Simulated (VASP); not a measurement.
# Ti2BN (P4/mmm) in VASP: further runs

Runs on Ti2BN. Level: PBE. Tasks: relaxation of cell and atoms.

Everything below comes from runs of VASP 6.6.1. Logs are shortened: lines on timing, memory, paths and dates and some standing lists are left out, and cuts for length are marked.

### Step 1. The structure

It takes space group P4/mmm (No. 123, tetragonal). Conventional cell: a = 2.790 Å, b = 2.790 Å, c = 6.076 Å, α = 90.00°, β = 90.00°, γ = 90.00°. Ti (site symmetry 4mm) has 4 N at 2.37 Å and 4 B at 2.62 Å and 1 Ti at 2.63 Å as nearest neighbours. B (site symmetry 4/mmm) is surrounded by 8 Ti at 2.62 Å and 4 B at 2.79 Å. N (site symmetry 4/mmm) is surrounded by 8 Ti at 2.37 Å.

The cell was built by a generator and needn't be a form met in nature.

### Step 2. Relaxation of cell and atoms, PBE

The input, INCAR:

```
PREC = Normal ; ENCUT = 520
EDIFF = 1E-4 ; ISMEAR = 0
SIGMA = 0.15 ; LREAL = F
LASPH = T ; NELM = 60
ALGO = Fast ; ISIF = 3
LWAVE = F ; LCHARG = F
GGA = PE ; IBRION = 2
NSW = 24 ; EDIFFG = -0.08
```

The input, KPOINTS:

```
Automatic mesh
0
Gamma
  6 6 3
```

The input, POSCAR:

```
Ti2BN
1.0
    2.7900579300      0.0000000000      0.0000000000
    0.0000000000      2.7900579300      0.0000000000
    0.0000000000      0.0000000000      6.0762864400
Ti B N
2 1 1
Direct
    0.5000000000      0.5000000000      0.2162800000
    0.5000000000      0.5000000000      0.7837200000
    0.0000000000      0.0000000000      0.5000000000
    0.0000000000      0.0000000000      0.0000000000
```

Potentials or basis: VASP PAW PBE potentials, release 64 (Ti_sv, B, N).

Command:

```
$ cat potpaw_PBE.64/Ti_sv/POTCAR potpaw_PBE.64/B/POTCAR potpaw_PBE.64/N/POTCAR > POTCAR
$ mpirun -np 1 vasp_std > vasp.out
```

OUTCAR:

```text
PREC = Normal
   ENCUT = 520
   EDIFF = 1E-4
   ISMEAR = 0
   LREAL = F
   LASPH = T
   NELM = 60
   ISIF = 3
   GGA = PE
   IBRION = 2
   NSW = 24
   EDIFFG = -0.08

 ion  position               nearest neighbor table
   1  0.500  0.500  0.216-   2 2.63
   2  0.500  0.500  0.784-   1 2.63
   3  0.000  0.000  0.500-
   4  0.000  0.000  0.000-

  LATTYP: Found a simple tetragonal cell.
 ALAT       =     2.7900579300
 C/A-ratio  =     2.1778352251

  Lattice vectors:

 A1 = (   2.7900579300,   0.0000000000,   0.0000000000)
 A2 = (   0.0000000000,   2.7900579300,   0.0000000000)
 A3 = (   0.0000000000,   0.0000000000,   6.0762864400)

Analysis of symmetry for initial positions (statically):
=====================================================================
 Subroutine PRICEL returns:
 Original cell was already a primitive cell.

 Routine SETGRP: Setting up the symmetry group for a
 simple tetragonal supercell.

 Subroutine GETGRP returns: Found 16 space group operations
 (whereof 16 operations were pure point group operations)
 out of a pool of 16 trial point group operations.

The static configuration has the point symmetry D_4h.

Analysis of symmetry for dynamics (positions and initial velocities):
=====================================================================
 Subroutine PRICEL returns:
 Original cell was already a primitive cell.

 Routine SETGRP: Setting up the symmetry group for a
 simple tetragonal supercell.

 Subroutine GETGRP returns: Found 16 space group operations
 (whereof 16 operations were pure point group operations)
 out of a pool of 16 trial point group operations.

The dynamic configuration has the point symmetry D_4h.

 Subroutine INISYM returns: Found 16 space group operations
 (whereof 16 operations are pure point group operations),
 and found     1 'primitive' translations

----------------------------------------------------------------------------------------

                                     Primitive cell

  volume of cell :      47.3004

  direct lattice vectors                    reciprocal lattice vectors
     2.790057930  0.000000000  0.000000000     0.358415497  0.000000000  0.000000000
     0.000000000  2.790057930  0.000000000     0.000000000  0.358415497  0.000000000
     0.000000000  0.000000000  6.076286440     0.000000000  0.000000000  0.164574203

  length of vectors
     2.790057930  2.790057930  6.076286440     0.358415497  0.358415497  0.164574203

  position of ions in fractional coordinates (direct lattice)
     0.500000000  0.500000000  0.216280000
     0.500000000  0.500000000  0.783720000
     0.000000000  0.000000000  0.500000000
     0.000000000  0.000000000  0.000000000

  ion indices of the primitive-cell ions
   primitive index   ion index
                 1           1
                 2           2
                 3           3
                 4           4

----------------------------------------------------------------------------------------

 KPOINTS: Automatic mesh

Automatic generation of k-mesh.
 Grid dimensions read from file:
 generate k-points for:    6    6    3

 Generating k-lattice:

  Cartesian coordinates                     Fractional coordinates (reciprocal lattice)
     0.059735916  0.000000000  0.000000000     0.166666667  0.000000000  0.000000000
     0.000000000  0.059735916  0.000000000     0.000000000  0.166666667  0.000000000
     0.000000000  0.000000000  0.054858068     0.000000000  0.000000000  0.333333333

  Length of vectors
     0.059735916  0.059735916  0.054858068

  Shift w.r.t. Gamma in fractional coordinates (k-lattice)
     0.000000000  0.000000000  0.000000000

 Subroutine IBZKPT returns following result:
 ===========================================

 Found     20 irreducible k-points:

 Following reciprocal coordinates:
            Coordinates               Weight
  0.000000  0.000000  0.000000      1.000000
  0.166667  0.000000  0.000000      4.000000
  0.333333  0.000000  0.000000      4.000000
  0.500000  0.000000  0.000000      2.000000
  0.166667  0.166667  0.000000      4.000000
  0.333333  0.166667  0.000000      8.000000
[... 12 lines left out ...]
  0.500000  0.333333  0.333333      8.000000
  0.500000  0.500000  0.333333      2.000000
   k-points           NKPTS =     20   k-points in BZ     NKDIM =     20   number of bands    NBANDS=     20
   number of dos      NEDOS =    301   number of ions     NIONS =      4
   total plane-waves  NPLWV =   9216
   dimension x,y,z NGX =    16 NGY =   16 NGZ =   36
   dimension x,y,z NGXF=    32 NGYF=   32 NGZF=   72
   ions per type =               2   1   1
   NGX,Y,Z   is equivalent  to a cutoff of   9.53,  9.53,  9.85 a.u.
   NGXF,Y,Z  is equivalent  to a cutoff of  19.07, 19.07, 19.70 a.u.
 SYSTEM =  unknown system
   PREC   = normal    normal or accurate (medium, high low for compatibility)
   ISTART =      0    job   : 0-new  1-cont  2-samecut
   ICHARG =      2    charge: 1-file 2-atom 10-const
   ISPIN  =      1    spin polarized calculation?
   LNONCOLLINEAR =      F non collinear calculations
   LSORBIT =      F    spin-orbit coupling
   LASPH  =      T    aspherical Exc in radial PAW
   ENCUT  =  520.0 eV  38.22 Ry    6.18 a.u.   5.19  5.19 11.30*2*pi/ulx,y,z
   NELM   =     60;   NELMIN=  2; NELMDL= -5     # of ELM steps
   EDIFF  = 0.1E-03   stopping-criterion for ELM
   LREAL  =      F    real-space projection
   EDIFFG = -.8E-01   stopping-criterion for IOM
   NSW    =     24    number of steps for IOM
   IBRION =      2    ionic relax: 0-MD 1-quasi-New 2-CG
   NFREE  =      1    steps in history (QN), initial steepest desc. (CG)
   ISIF   =      3    stress and relaxation
   ISYM   =      2    0-nonsym 1-usesym 2-fastsym
   POTIM  = 0.5000    time-step for ionic-motion
   TEBEG  =    0.0;   TEEND  =   0.0 temperature during run
   PSTRESS=    0.0 pullay stress
   NELECT =      32.0000    total number of electrons
   NUPDOWN=      -1.0000    fix difference up-down
   EMIN   =  10.00;   EMAX   =-10.00  energy-range for DOS
   EFERMI =   0.00;   METHOD = LEGACY
   ISMEAR =     0;   SIGMA  =   0.15  broadening in eV -4-tet -1-fermi 0-gaus
   EFERMI_NEDOS =   21; number of points for ismear=-14 and -15
   IALGO  =     68    algorithm
   IMIX   =      4    mixing-type and parameters
     AMIX     =   0.40;   BMIX     =  1.00
     AMIX_MAG =   1.60;   BMIX_MAG =  1.00
  volume/ion in A,a.u.               =      11.83        79.80
  Fermi-wavevector in a.u.,A,eV,Ry     =   1.437154  2.715827 28.101625  2.065411
  Thomas-Fermi vector in A             =   2.556263
   LORBIT       =      0    0 simple, 1 ext, 2 COOP (PROOUT), +10 PAW based schemes
   GGA     = PE    functional components
   LHFCALC =     F    Hartree Fock is set to
   AEXX    =    0.0000 exact exchange contribution
   IVDW    =     0    specifies the selected vdW correction
   LEPSILON=     F    determine dielectric tensor
   LRPA    =     F    only Hartree local field effects (RPA)
 conjugate gradient relaxation of ions
 non-spin polarized calculation
 RMM-DIIS sequential band-by-band and
 Gauss-broadening in eV      SIGMA  =   0.15
  energy-cutoff  :      520.00
  volume of cell :       47.30
 maximum number of plane-waves:      1303
   NGX = 11   NGY = 11   NGZ = 23

--------------------------------------- Ionic step        1  -------------------------------------------

 number of electron      31.9999948 magnetization

 Free energy of the ion-electron system (eV)
  ---------------------------------------------------
  ext. energy  EPLUGINS =         0.00000000
  ---------------------------------------------------
  free energy    TOTEN  =       -31.74516729 eV

  energy without entropy =      -31.69654613  energy(sigma->0) =      -31.72085671

------------------------ aborting loop because EDIFF is reached ----------------------------------------

  FORCE on cell =-STRESS in cart. coord.  units (eV):
  Direction    XX          YY          ZZ          XY          YZ          ZX
  --------------------------------------------------------------------------------------
  -------------------------------------------------------------------------------------
  Total       -8.4723866     -8.4723866     -4.6048727      0.0000000      0.0000000     -0.0000000
  in kB     -286.9800247   -286.9800247   -155.9780672      0.0000000      0.0000000     -0.0000000
  external PRESSURE =    -243.3127056 kB  Pullay stress =       0.0000000 kB
[... 23 lines left out ...]
  energy  without entropy=      -31.6965461329  energy(sigma->0) =      -31.72085671

--------------------------------------- Ionic step        2  -------------------------------------------

 number of electron      32.0000024 magnetization

 E-fermi :  11.3330     XC(G=0): -13.3321

 val. band max:       11.3287560762   @ k =   0.3333   0.1667   0.3333
 cond. band min:      11.3479482008   @ k =   0.3333   0.3333   0.3333
 fundamental gap:      0.0191921246
 Fermi energy:        11.3329599714

 k-point     1 :       0.0000    0.0000    0.0000
  band No.  band energies     occupation
      1     -45.3334      2.00000
      2     -45.2211      2.00000
      3     -22.0977      2.00000
      4     -21.2797      2.00000
      5     -20.8647      2.00000
      6     -20.8647      2.00000
[... 12 lines left out ...]
     19      14.5900      0.00000
[... 623 lines left out ...]
  energy  without entropy=      -32.4159646811  energy(sigma->0) =      -32.43496558

--------------------------------------- Ionic step        7  -------------------------------------------

 number of electron      31.9999943 magnetization

 Free energy of the ion-electron system (eV)
  ---------------------------------------------------
  ext. energy  EPLUGINS =         0.00000000
  ---------------------------------------------------
  free energy    TOTEN  =       -32.45525133 eV

  energy without entropy =      -32.41784983  energy(sigma->0) =      -32.43655058

 E-fermi :   9.9925     XC(G=0): -12.7785

 val. band max:        9.9248971248   @ k =   0.1667   0.1667   0.3333
 cond. band min:      10.0021456627   @ k =   0.3333   0.1667   0.3333
 fundamental gap:      0.0772485379
 Fermi energy:         9.9925203198

 k-point     1 :       0.0000    0.0000    0.0000
  band No.  band energies     occupation
      1     -46.8211      2.00000
      2     -46.7452      2.00000
      3     -23.4398      2.00000
      4     -22.8521      2.00000
      5     -22.5583      2.00000
      6     -22.5583      2.00000
[... 12 lines left out ...]
     19      12.7575      0.00000
[... 467 lines left out ...]
  FREE ENERGIE OF THE ION-ELECTRON SYSTEM (eV)
  ---------------------------------------------------
  free  energy   TOTEN  =       -32.4552513350 eV

  energy  without entropy=      -32.4178498316  energy(sigma->0) =      -32.43655058

 reached required accuracy - stopping structural energy minimisation
```

It took 70 s on 1 thread of Intel Xeon Platinum 8559C (Emerald Rapids), shared host; peak memory 0.14 GiB.

What came out:

```yaml
Free_energy: -32.4553 eV
Relaxed_volume: 10.01 Å³/atom
Relaxed_cell: a = 2.609 Å, b = 2.609 Å, c = 5.880 Å, α = 90.00°, β = 90.00°, γ = 90.00°
Space_group_after_relaxing_to_0.05_Å: P4/mmm (No. 123)
Energy_gained_by_relaxing: 177.5 meV/atom
Ionic_steps: 7
Pressure_after_relaxing: -0.1 GPa
Largest_force_after_relaxing: 0.031 eV/Å
Band_gap_on_the_k_mesh: none (metal or under the smearing width)
```

Forces on the atoms (eV/Å):
```
Ti   0.000  0.000 -0.031
Ti   0.000  0.000  0.031
B    0.000  0.000  0.000
N    0.000  0.000  0.000
```

Step by step:
```
step  energy change (eV)  largest force (eV/Å)  pressure (GPa)  volume (Å³)
   1              0.0000                0.6754          -24.33        47.30
   2             -0.3583                0.5098           28.65        36.01
   3             -0.6926                0.6201            1.17        40.10
   4             -0.7055                0.1642           -0.76        40.24
   5             -0.7088                0.0711           -0.63        40.20
   6             -0.7088                0.0774           -0.53        40.19
   7             -0.7101                0.0308           -0.11        40.04
```

Final structure:
```
Ti B N
1.0
     2.60938    0.00000    0.00000
     0.00000    2.60938    0.00000
     0.00000    0.00000    5.88037
Ti B N
2 1 1
Direct
  0.50000 0.50000 0.22374
  0.50000 0.50000 0.77626
  0.00000 0.00000 0.50000
  0.00000 0.00000 0.00000
```

Levels at points of the mesh, in eV from the Fermi level:
| k point | band 14 | band 15 | band 16 | band 17 | band 18 | band 19 |
| --- | --- | --- | --- | --- | --- | --- |
| (0.00, 0.00, 0.00) | -1.66 | -1.66 | -1.10 | -0.14 | 2.76 | 2.76 |
| (0.50, 0.00, 0.00) | -1.90 | -1.44 | -0.86 | -0.64 | 1.88 | 2.25 |
| (0.50, 0.50, 0.00) | -2.49 | -2.49 | -0.23 | 1.04 | 1.04 | 1.94 |

Caveat: the k mesh is coarse (spacing up to 0.38 Å⁻¹), so the values aren't converged; the volume moved by over 15 % at a fixed basis, so the end points are rough; the relaxation stopped at a loose force limit of 0.08 eV/Å, so its end isn't a converged minimum.

### Step 3. Relaxation of cell and atoms, PBE

This run uses another cell than the first one, of 12.51 Å³/atom, 1.058 times its volume.

INCAR is that of step 2.

The input, KPOINTS:

```
Automatic mesh
0
Gamma
  5 5 4
```

The input, POSCAR:

```
Ti2BN
1.0
    3.6376744400      0.0000000000      0.0000000000
   -1.8188372200      3.1503184800      0.0000000000
    0.0000000000      0.0000000000      4.3681084800
Ti B N
2 1 1
Direct
    0.3333333300      0.6666666700      0.0000000000
    0.6666666700      0.3333333300      0.0000000000
    0.0000000000      0.0000000000      0.0000000000
    0.0000000000      0.0000000000      0.5000000000
```

Potentials or basis: VASP PAW PBE potentials, release 64 (Ti_sv, B, N).

Command:

```
$ cat potpaw_PBE.64/Ti_sv/POTCAR potpaw_PBE.64/B/POTCAR potpaw_PBE.64/N/POTCAR > POTCAR
$ mpirun -np 1 vasp_std > vasp.out
```

It took 5.2 min on 1 thread of Intel Xeon Platinum 8559C (Emerald Rapids), shared host; peak memory 0.15 GiB.

It converged, with:

| Item | Value |
| --- | --- |
| Free energy | -27.9075 eV |
| Relaxed volume | 12.20 Å³/atom |
| Relaxed cell | a = 4.483 Å, b = 4.483 Å, c = 2.805 Å, α = 90.00°, β = 90.00°, γ = 120.00° |
| Space group after relaxing (to 0.05 Å) | P6/mmm (No. 191) |
| Energy gained by relaxing | 1276.1 meV/atom |
| Ionic steps | 16 |
| Pressure after relaxing | 0.6 GPa |
| Band gap on the k mesh | none (metal or under the smearing width) |

Stress tensor (GPa, compression positive):
```
0.64 0.00 0.00
0.00 0.64 0.00
0.00 0.00 0.43
```

The path:
| step | energy change (eV) | largest force (eV/Å) | pressure (GPa) | volume (Å³) |
| --- | --- | --- | --- | --- |
| 1 | 0.0000 | 0.0000 | 24.26 | 50.06 |
| 2 | -2.5172 | 0.0000 | -21.13 | 62.84 |
| 3 | -2.4588 | 0.0000 | -10.51 | 59.60 |
| 4 | -2.7549 | 0.0000 | -13.53 | 60.36 |
| 5 | -3.9539 | 0.0000 | -7.92 | 52.13 |
| 6 | 17.1813 | 0.0000 | 334.72 | 28.56 |
| 7 | 35.3632 | 0.0000 | 39.11 | 50.89 |
| 8 | -3.5547 | 0.0000 | 22.18 | 39.54 |
| 9 | -4.7420 | 0.0000 | 6.37 | 44.97 |
| 10 | -4.7794 | 0.0000 | 9.56 | 44.10 |
| 11 | -4.7981 | 0.0000 | 19.39 | 44.64 |
| 12 | -4.9380 | 0.0000 | 12.82 | 44.47 |
| 13 | -5.0688 | 0.0000 | -3.89 | 50.93 |
| 14 | -5.1004 | 0.0000 | -0.54 | 48.83 |
| 15 | -5.1007 | 0.0000 | -0.28 | 48.74 |
| 16 | -5.1042 | 0.0000 | 0.57 | 48.81 |

Final structure:
```
CELL_PARAMETERS angstrom
4.48265 0.00000 0.00000
-2.24133 3.88209 0.00000
0.00000 0.00000 2.80480
ATOMIC_POSITIONS crystal
Ti 0.33333 0.66667 0.00000
Ti 0.66667 0.33333 0.00000
B 0.00000 0.00000 0.00000
N 0.00000 0.00000 0.50000
```

Levels at points of the mesh, in eV from the Fermi level:
```csv
k point,band 14,band 15,band 16,band 17,band 18,band 19
"(0.00, 0.00, 0.00)",-1.44,0.06,0.27,0.27,1.92,1.92
"(0.00, 0.00, 0.50)",-2.20,-1.17,-1.17,-0.20,1.10,1.19
```

Caveat: the k mesh is coarse (spacing up to 0.40 Å⁻¹), so the values aren't converged; the relaxation stopped at a loose force limit of 0.08 eV/Å, so its end isn't a converged minimum.

(Continued in part 2 of 2.)
